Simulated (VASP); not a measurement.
# LaS (NiAs type) (P6_3/mmc) in VASP: notebook

The runs below take LaS (NiAs type) through single point, with PBEsol.

Everything below comes from runs of VASP 6.6.1. Logs are shortened: lines on timing, memory, paths and dates and some standing lists are left out, and cuts for length are marked.

## 1. The cell of the first run

Symmetry: P6_3/mmc, No. 194, hexagonal system. Conventional cell: a = 4.044 Å, b = 4.044 Å, c = 7.329 Å, α = 90.00°, β = 90.00°, γ = 120.00°. La (site symmetry -3m) has 6 S at 2.97 Å and 8 La at 3.66 to 4.04 Å within 4.1 Å. S (site symmetry -6m2) has 6 La at 2.97 Å and 6 S at 4.04 Å within 4.1 Å.

## 2. Single point, PBEsol

INCAR reads:

```
SYSTEM = LaS
PREC = Accurate
ENCUT = 520
EDIFF = 1E-6
ISMEAR = -1
SIGMA = 0.05
LREAL = .False.
LASPH = .True.
NELM = 80
ALGO = Normal
ISIF = 2
LWAVE = .False.
LCHARG = .False.
GGA = PS
NBANDS = 25
```

KPOINTS reads:

```
Automatic mesh
0
Gamma
  8 8 5
  0 0 0
```

POSCAR reads:

```
LaS
1.0
    4.0441877989      0.0000000000      0.0000000000
   -2.0220938994      3.5023693715      0.0000000000
    0.0000000000      0.0000000000      7.3289465626
La S
2 2
Direct
    0.0000000000      0.0000000000      0.0000000000
    0.0000000000      0.0000000000      0.5000000000
    0.3333333333      0.6666666667      0.2500000000
    0.6666666667      0.3333333333      0.7500000000
```

Potentials or basis: VASP PAW PBE potentials, release 64 (La, S).

On the command line:

```
cat potpaw_PBE.64/La/POTCAR potpaw_PBE.64/S/POTCAR > POTCAR
mpirun -np 1 vasp_std > vasp.out
```

OUTCAR:

```text
SYSTEM = LaS
   PREC = Accurate
   ENCUT = 520
   EDIFF = 1E-6
   ISMEAR = -1
   LREAL = .False.
   LASPH = .True.
   NELM = 80
   ISIF = 2
   GGA = PS

 ion  position               nearest neighbor table
   1  0.000  0.000  0.000-   3 2.97   4 2.97   3 2.97   4 2.97   4 2.97   3 2.97   2 3.66   2 3.66

   2  0.000  0.000  0.500-   3 2.97   4 2.97   3 2.97   4 2.97   4 2.97   3 2.97   1 3.66   1 3.66

   3  0.333  0.667  0.250-   1 2.97   2 2.97   1 2.97   2 2.97   1 2.97   2 2.97
   4  0.667  0.333  0.750-   1 2.97   2 2.97   1 2.97   2 2.97   1 2.97   2 2.97

  LATTYP: Found a hexagonal cell.
 ALAT       =     4.0441877989
 C/A-ratio  =     1.8122171687

  Lattice vectors:

 A1 = (   4.0441877989,   0.0000000000,   0.0000000000)
 A2 = (  -2.0220938994,   3.5023693715,   0.0000000000)
 A3 = (   0.0000000000,   0.0000000000,   7.3289465626)

Analysis of symmetry for initial positions (statically):
=====================================================================
 Subroutine PRICEL returns:
 Original cell was already a primitive cell.

 Routine SETGRP: Setting up the symmetry group for a
 hexagonal supercell.

 Subroutine GETGRP returns: Found 24 space group operations
 (whereof 12 operations were pure point group operations)
 out of a pool of 24 trial point group operations.

The static configuration has the point symmetry D_3d.
 The point group associated with its full space group is D_6h.

Analysis of symmetry for dynamics (positions and initial velocities):
=====================================================================
 Subroutine PRICEL returns:
 Original cell was already a primitive cell.

 Routine SETGRP: Setting up the symmetry group for a
 hexagonal supercell.

 Subroutine GETGRP returns: Found 24 space group operations
 (whereof 12 operations were pure point group operations)
 out of a pool of 24 trial point group operations.

The dynamic configuration has the point symmetry D_3d.
 The point group associated with its full space group is D_6h.

 Subroutine INISYM returns: Found 24 space group operations
 (whereof 12 operations are pure point group operations),
 and found     1 'primitive' translations

----------------------------------------------------------------------------------------

                                     Primitive cell

  volume of cell :     103.8090

  direct lattice vectors                    reciprocal lattice vectors
     4.044187799  0.000000000  0.000000000     0.247268438  0.142760499  0.000000000
    -2.022093899  3.502369371  0.000000000     0.000000000  0.285520998  0.000000000
     0.000000000  0.000000000  7.328946563     0.000000000  0.000000000  0.136445257

  length of vectors
     4.044187799  4.044187799  7.328946563     0.285520998  0.285520998  0.136445257

  position of ions in fractional coordinates (direct lattice)
     0.000000000  0.000000000  0.000000000
     0.000000000  0.000000000  0.500000000
     0.333333333  0.666666667  0.250000000
     0.666666667  0.333333333  0.750000000

  ion indices of the primitive-cell ions
   primitive index   ion index
                 1           1
                 2           2
                 3           3
                 4           4

----------------------------------------------------------------------------------------

 KPOINTS: Automatic mesh

Automatic generation of k-mesh.
 Grid dimensions read from file:
 generate k-points for:    8    8    5

 Generating k-lattice:

  Cartesian coordinates                     Fractional coordinates (reciprocal lattice)
     0.030908555  0.017845062  0.000000000     0.125000000  0.000000000  0.000000000
     0.000000000  0.035690125  0.000000000     0.000000000  0.125000000  0.000000000
     0.000000000  0.000000000  0.027289051     0.000000000  0.000000000  0.200000000

  Length of vectors
     0.035690125  0.035690125  0.027289051

  Shift w.r.t. Gamma in fractional coordinates (k-lattice)
     0.000000000  0.000000000  0.000000000

 Subroutine IBZKPT returns following result:
 ===========================================

 Found     30 irreducible k-points:

 Following reciprocal coordinates:
            Coordinates               Weight
  0.000000  0.000000  0.000000      1.000000
  0.125000  0.000000  0.000000      6.000000
  0.250000  0.000000  0.000000      6.000000
  0.375000  0.000000  0.000000      6.000000
  0.500000  0.000000  0.000000      3.000000
  0.125000  0.125000  0.000000      6.000000
[... 16 lines left out ...]
  0.250000  0.000000  0.400000     12.000000
  0.375000  0.000000  0.400000     12.000000
 [... further k-points ...]
   k-points           NKPTS =     30   k-points in BZ     NKDIM =     30   number of bands    NBANDS=     25
   number of dos      NEDOS =    301   number of ions     NIONS =      4
   total plane-waves  NPLWV =  50400
   dimension x,y,z NGX =    30 NGY =   30 NGZ =   56
   dimension x,y,z NGXF=    60 NGYF=   60 NGZF=  112
   ions per type =               2   2
   NGX,Y,Z   is equivalent  to a cutoff of  12.33, 12.33, 12.70 a.u.
   NGXF,Y,Z  is equivalent  to a cutoff of  24.66, 24.66, 25.41 a.u.
 SYSTEM =  LaS
   PREC   = accura    normal or accurate (medium, high low for compatibility)
   ISTART =      0    job   : 0-new  1-cont  2-samecut
   ICHARG =      2    charge: 1-file 2-atom 10-const
   ISPIN  =      1    spin polarized calculation?
   LNONCOLLINEAR =      F non collinear calculations
   LSORBIT =      F    spin-orbit coupling
   LASPH  =      T    aspherical Exc in radial PAW
   ENCUT  =  520.0 eV  38.22 Ry    6.18 a.u.   7.52  7.52 13.63*2*pi/ulx,y,z
   NELM   =     80;   NELMIN=  2; NELMDL= -5     # of ELM steps
   EDIFF  = 0.1E-05   stopping-criterion for ELM
   LREAL  =      F    real-space projection
[... 7 lines left out ...]
   TEBEG  =    0.0;   TEEND  =   0.0 temperature during run
   PSTRESS=    0.0 pullay stress
   NELECT =      34.0000    total number of electrons
   NUPDOWN=      -1.0000    fix difference up-down
   EMIN   =  10.00;   EMAX   =-10.00  energy-range for DOS
   EFERMI =   0.00;   METHOD = LEGACY
   ISMEAR =    -1;   SIGMA  =   0.05  broadening in eV -4-tet -1-fermi 0-gaus
   EFERMI_NEDOS =   21; number of points for ismear=-14 and -15
   IALGO  =     38    algorithm
   IMIX   =      4    mixing-type and parameters
     AMIX     =   0.40;   BMIX     =  1.00
     AMIX_MAG =   1.60;   BMIX_MAG =  1.00
  volume/ion in A,a.u.               =      25.95       175.13
  Fermi-wavevector in a.u.,A,eV,Ry     =   1.128469  2.132497 17.326226  1.273442
  Thomas-Fermi vector in A             =   2.265159
   LORBIT       =      0    0 simple, 1 ext, 2 COOP (PROOUT), +10 PAW based schemes
   GGA     = PS    functional components
   LHFCALC =     F    Hartree Fock is set to
   AEXX    =    0.0000 exact exchange contribution
   IVDW    =     0    specifies the selected vdW correction
   LEPSILON=     F    determine dielectric tensor
   LRPA    =     F    only Hartree local field effects (RPA)
 non-spin polarized calculation
  energy-cutoff  :      520.00
  volume of cell :      103.81
 maximum number of plane-waves:      2823
   NGX = 15   NGY = 15   NGZ = 27

 number of electron      34.0000003 magnetization

 Free energy of the ion-electron system (eV)
  ---------------------------------------------------
  ext. energy  EPLUGINS =         0.00000000
  ---------------------------------------------------
  free energy    TOTEN  =       -27.56436593 eV

  energy without entropy =      -27.53925574  energy(sigma->0) =      -27.55181084

 E-fermi :   8.4777     XC(G=0): -10.0500

 val. band max:        8.4636450814   @ k =   0.3750   0.2500   0.2000
 cond. band min:       8.4905441820   @ k =   0.2500   0.0000   0.4000
 fundamental gap:      0.0268991006
 Fermi energy:         8.4776774632

 k-point     1 :       0.0000    0.0000    0.0000
  band No.  band energies     occupation
      1     -24.7296      2.00000
      2     -24.6320      2.00000
      3      -9.4863      2.00000
      4      -8.2717      2.00000
      5      -8.2717      2.00000
      6      -8.1417      2.00000
[... 17 lines left out ...]
     24       9.9707      0.00000
     25       9.9785      0.00000

 k-point     2 :       0.1250    0.0000    0.0000
  band No.  band energies     occupation
      1     -24.7200      2.00000
      2     -24.6235      2.00000
      3      -9.4209      2.00000
      4      -8.4634      2.00000
      5      -8.2975      2.00000
      6      -8.2459      2.00000
[... 17 lines left out ...]
     24      10.0082      0.00000
     25      10.0365      0.00000

 k-point     3 :       0.2500    0.0000    0.0000
  band No.  band energies     occupation
      1     -24.6965      2.00000
      2     -24.6029      2.00000
      3      -9.2583      2.00000
      4      -8.8413      2.00000
      5      -8.4857      2.00000
      6      -8.3588      2.00000
[... 17 lines left out ...]
     24      10.0107      0.00000
     25      10.1227      0.00000

 k-point     4 :       0.3750    0.0000    0.0000
  band No.  band energies     occupation
      1     -24.6729      2.00000
      2     -24.5821      2.00000
      3      -9.2380      2.00000
      4      -8.9869      2.00000
      5      -8.7110      2.00000
      6      -8.4187      2.00000
[... 17 lines left out ...]
     24      10.0815      0.00000
     25      10.2175      0.00000

 k-point     5 :       0.5000    0.0000    0.0000
  band No.  band energies     occupation
      1     -24.6630      2.00000
      2     -24.5734      2.00000
      3      -9.3382      2.00000
      4      -8.9161      2.00000
      5      -8.8006      2.00000
      6      -8.4431      2.00000
[... 17 lines left out ...]
     24      10.1130      0.00000
     25      10.2174      0.00000

 k-point     6 :       0.1250    0.1250    0.0000
  band No.  band energies     occupation
      1     -24.7034      2.00000
      2     -24.6090      2.00000
      3      -9.3037      2.00000
      4      -8.7289      2.00000
      5      -8.4054      2.00000
      6      -8.3603      2.00000
[... 17 lines left out ...]
     24       9.9669      0.00000
     25      10.0370      0.00000
[... 393 lines left out ...]
 k-point    21 :       0.0000    0.0000    0.4000
  band No.  band energies     occupation
      1     -24.6963      2.00000
      2     -24.6662      2.00000
      3      -9.0748      2.00000
      4      -8.6435      2.00000
      5      -8.2275      2.00000
      6      -8.2275      2.00000
[... 17 lines left out ...]
     24       9.8628      0.00000
     25       9.9159      0.00000

 k-point    22 :       0.1250    0.0000    0.4000
  band No.  band energies     occupation
      1     -24.6871      2.00000
      2     -24.6573      2.00000
      3      -9.0284      2.00000
      4      -8.6420      2.00000
      5      -8.3375      2.00000
      6      -8.3051      2.00000
[... 17 lines left out ...]
     24       9.9286      0.00000
     25       9.9800      0.00000

 k-point    23 :       0.2500    0.0000    0.4000
  band No.  band energies     occupation
      1     -24.6646      2.00000
      2     -24.6356      2.00000
      3      -8.9342      2.00000
      4      -8.7885      2.00000
      5      -8.5544      2.00000
      6      -8.4042      2.00000
[... 17 lines left out ...]
     24       9.9629      0.00000
     25      10.1173      0.00000

 k-point    24 :       0.3750    0.0000    0.4000
  band No.  band energies     occupation
      1     -24.6419      2.00000
      2     -24.6138      2.00000
      3      -9.0642      2.00000
      4      -8.9277      2.00000
      5      -8.6443      2.00000
      6      -8.3664      2.00000
[... 17 lines left out ...]
     24      10.1097      0.00000
     25      10.2083      0.00000

 [... further k-points ...]

------------------------ aborting loop because EDIFF is reached ----------------------------------------

  FORCE on cell =-STRESS in cart. coord.  units (eV):
  Direction    XX          YY          ZZ          XY          YZ          ZX
  --------------------------------------------------------------------------------------
  -------------------------------------------------------------------------------------
  Total       -1.6187231     -1.6187231     -1.5536567     -0.0000000     -0.0000000      0.0000000
  in kB      -24.9832158    -24.9832158    -23.9789871     -0.0000000     -0.0000000      0.0000000
  external PRESSURE =     -24.6484729 kB  Pullay stress =       0.0000000 kB

 VOLUME and BASIS-vectors are now :
 -----------------------------------------------------------------------------
  energy-cutoff  :      520.00
  volume of cell :      103.81
      direct lattice vectors                 reciprocal lattice vectors
     4.044187799  0.000000000  0.000000000     0.247268438  0.142760499  0.000000000
    -2.022093899  3.502369371  0.000000000     0.000000000  0.285520998  0.000000000
     0.000000000  0.000000000  7.328946563     0.000000000  0.000000000  0.136445257

 POSITION                                       TOTAL-FORCE (eV/Angst)
 -----------------------------------------------------------------------------------
      0.00000      0.00000      0.00000        -0.000000      0.000000     -0.000000
      0.00000      0.00000      3.66447        -0.000000      0.000000     -0.000000
     -0.00000      2.33491      1.83224         0.000000     -0.000000      0.000000
      2.02209      1.16746      5.49671        -0.000000     -0.000000      0.000000
 -----------------------------------------------------------------------------------
    total drift:                               -0.000000      0.000000     -0.000000

  FREE ENERGIE OF THE ION-ELECTRON SYSTEM (eV)
  ---------------------------------------------------
  free  energy   TOTEN  =       -27.5643659330 eV

  energy  without entropy=      -27.5392557429  energy(sigma->0) =      -27.55181084
```

Wall time 69 s (1 thread of Intel Xeon 8481C, shared host); peak memory 0.26 GiB.

Results:

```yaml
Free_energy: -27.5644 eV
Pressure: -2.5 GPa
Band_gap_on_the_k_mesh: zero (bands 17 and 18 overlap by 0.31 eV)
```

Caveat: the PAW data sets were made with another functional, which shifts forces and pressure a little; spin-orbit coupling is left out, which moves the levels of the heavy elements.

(Part 1 of 2 ends here.)

The gap in the log of VASP goes by the Fermi energy; the results here count the filled bands.